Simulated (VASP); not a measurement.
OSZICAR of a VASP run on ZrS₂ (1T layered):

OSZICAR:
```
       N       E                     dE             d eps       ncg     rms          rms(c)
DAV:   1     0.175638260112E+03    0.17564E+03   -0.12261E+04  1280   0.139E+03
DAV:   2    -0.137965045862E+02   -0.18943E+03   -0.18753E+03  1696   0.318E+02
DAV:   3    -0.232864725516E+02   -0.94900E+01   -0.94782E+01  2232   0.675E+01
DAV:   4    -0.235084661984E+02   -0.22199E+00   -0.22196E+00  1808   0.890E+00
DAV:   5    -0.235135105990E+02   -0.50444E-02   -0.50443E-02  2080   0.113E+00    0.166E+01
DAV:   6    -0.214472687738E+02    0.20662E+01   -0.87679E+00  1472   0.165E+01    0.837E+00
DAV:   7    -0.213927070025E+02    0.54562E-01   -0.64400E-01  1976   0.486E+00    0.381E+00
DAV:   8    -0.213972991486E+02   -0.45921E-02   -0.80750E-02  1816   0.198E+00    0.757E-01
DAV:   9    -0.213982418622E+02   -0.94271E-03   -0.10176E-02  1760   0.725E-01    0.436E-01
DAV:  10    -0.213985289319E+02   -0.28707E-03   -0.17198E-03  1832   0.313E-01    0.161E-01
DAV:  11    -0.213985004686E+02    0.28463E-04   -0.17727E-04  1800   0.881E-02    0.504E-02
DAV:  12    -0.213985288268E+02   -0.28358E-04   -0.65774E-05  1648   0.550E-02    0.265E-02
DAV:  13    -0.213985280755E+02    0.75133E-06   -0.25611E-06  1776   0.947E-03    0.146E-02
DAV:  14    -0.213985285056E+02   -0.43010E-06   -0.21545E-06  1760   0.897E-03    0.857E-04
DAV:  15    -0.213985286059E+02   -0.10032E-06   -0.17733E-07  1448   0.268E-03    0.846E-04
DAV:  16    -0.213985286562E+02   -0.50279E-07   -0.24333E-08  1008   0.859E-04
   1 F= -.22040876E+02 E0= -.22040876E+02  d E =0.000000E+00
```

Problem. Which electronic solver shows in the log?

Solution. It is blocked Davidson (ALGO = Normal, or the opening steps of other solvers). The INCAR had ALGO = Normal.

Problem. Can the final energy be trusted as converged?

Solution. The calculation finished and met its thresholds. It stopped with EDIFF = 1E-7, NELM = 100 (PBE GGA with D3 dispersion (zero damping), plane waves, VASP's PBE PAW potentials (set 64)).

The compound is ZrS2 in the 1T layered structure. It was relaxed first.
